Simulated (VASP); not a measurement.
ReS2 (relaxed from the layer:2H-MoS2 structure): computed properties

Calculation: PBEsol GGA, VASP's PBE PAW potentials (set 64) (plane waves; VASP).

For this hypothetical 2H single layer of ReS₂, the space group is P-6m2 (187). The cell is a = b = 3.276 Å, c = 17.977 Å, α = β = 90.00°, γ = 120.00° and the band gap (over mesh and band path) is none (metal, semimetal or under 0.01 eV).

```yaml
crystal:
  lattice:
    - [3.27600, 0.00000, 0.00000]
    - [-1.63800, 2.83710, 0.00000]
    - [0.00000, 0.00000, 17.97735]
  atoms:
    - { symbol: Re, position: [0.66667, 0.33333, 0.50000] }
    - { symbol: S, position: [0.33333, 0.66667, 0.41992] }
    - { symbol: S, position: [0.33333, 0.66667, 0.58008] }
```

The cell holds vacuum, so volume and density refer to the whole cell. The cell holds a wide vacuum, so values per volume refer to the whole cell. Unless said otherwise, spin-orbit coupling is left out, though it shifts the bands of the heavy elements here.

The cell is a sheet with vacuum, built from a generated structure, so c only reflects the vacuum chosen. Real ReS₂ takes a distorted 1T structure with Re–Re bonds and is a semiconductor; the missing gap belongs to the undistorted 2H layer, for which no magnetic moments were set.
